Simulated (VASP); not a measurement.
Given:

```
CELL_PARAMETERS angstrom
      1.23072    -2.13166     0.00000
      1.23072     2.13166     0.00000
      0.00000     0.00000     7.19296
ATOMIC_POSITIONS crystal
  C  0.00000 0.00000 0.25000
  C  0.00000 0.00000 0.75000
  C  0.33333 0.66667 0.25000
  C  0.66667 0.33333 0.75000
```

Computed with PBEsol GGA, VASP's PBE PAW potentials (set 64) (plane waves; VASP). Run with 600 eV cut-off, 24×24×8 Γ-centred mesh, Gaussian smearing of 0.050 eV, potentials C.

Without a dispersion term in the relaxation, distances and binding between the weakly bound layers, chains or molecules are unreliable, and so is what depends on them.

Each row applies one change to this cell, which was relaxed at other settings and keeps the small stress of the first row; at a fixed cut-off the stress holds a Pulay part, so it need not integrate to ΔE exactly. Stress is in GPa, positive when the cell is compressed.

```tsv
change	ΔE (meV/atom)	σxx	σyy	σzz	largest shear component, with its sign (GPa)	largest force (eV/Å)
none	0.0	-0.73	-0.73	-0.18	0.00	0.000
isotropic strain of +0.5 %	1.8	-6.40	-6.40	-0.21	0.00	0.000
isotropic strain of -0.5 %	1.7	5.29	5.29	-0.15	0.00	0.000
isotropic strain of +1.0 %	6.9	-11.75	-11.75	-0.24	0.00	0.000
isotropic strain of -1.0 %	6.9	11.66	11.66	-0.11	0.00	0.000
isotropic strain of +1.5 %	15.2	-16.80	-16.80	-0.27	0.00	0.000
isotropic strain of -1.5 %	?	?	?	?	?	?
isotropic strain of +2.0 %	26.7	-21.55	-21.55	-0.29	0.00	0.000
isotropic strain of -2.0 %	28.8	25.54	25.54	-0.02	0.00	0.000
isotropic strain of +2.5 %	41.0	-26.02	-26.02	-0.31	0.00	0.000
isotropic strain of -2.5 %	45.8	33.08	33.08	0.04	0.00	0.000
isotropic strain of +3.0 %	?	?	?	?	?	?
isotropic strain of -3.0 %	66.8	41.06	41.06	0.09	0.00	0.000
```

### Question
Complete the blanks.

### Answer

- isotropic strain of -1.5 %, ΔE (meV/atom): 16.0
- isotropic strain of -1.5 %, σxx: 18.40
- isotropic strain of -1.5 %, σyy: 18.40
- isotropic strain of -1.5 %, σzz: -0.07
- isotropic strain of -1.5 %, largest shear component, with its sign (GPa): 0.00
- isotropic strain of -1.5 %, largest force (eV/Å): 0.000
- isotropic strain of +3.0 %, ΔE (meV/atom): 58.3
- isotropic strain of +3.0 %, σxx: -30.22
- isotropic strain of +3.0 %, σyy: -30.22
- isotropic strain of +3.0 %, σzz: -0.32
- isotropic strain of +3.0 %, largest shear component, with its sign (GPa): 0.00
- isotropic strain of +3.0 %, largest force (eV/Å): 0.000

Failed runs are left out, and for metals the shear rows, which the mesh's noise covers.

The compound is C in the graphite structure.
